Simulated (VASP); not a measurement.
Data:

```yaml
crystal:
  lattice:
    - [1.48993, -2.58063, 0.00000]
    - [1.48993, 2.58063, 0.00000]
    - [0.00000, 0.00000, 3.24251]
  atoms:
    - { symbol: Al, position: [0.00000, 0.00000, 0.00000] }
    - { symbol: B, position: [0.33333, 0.66667, 0.50000] }
    - { symbol: B, position: [0.66667, 0.33333, 0.50000] }
```

These are PBE GGA with D3 dispersion (Becke-Johnson damping), VASP's PBE PAW potentials (set 64) (plane waves; VASP 6.6.1) values and carry that method's errors. Run with 520 eV cut-off, 13×13×11 Γ-centred mesh, tetrahedra with Blöchl corrections, potentials Al B.

### Question
Estimate the energy per atom (σ→0), band gap (on the k-mesh) with the smallest direct gap where there is one.

### Answer

```json
{
  "band gap (on the k-mesh)": "none (metal, semimetal or under 0.01 eV)",
  "energy per atom (σ→0)": "-6.064 eV/atom"
}
```

Total energies compare only between runs with the same potentials, cut-off and functional.

The compound is AlB2 in the AlB2 type structure. It was relaxed first. The electron count is odd and the run is not spin-polarised, which forces a metal.
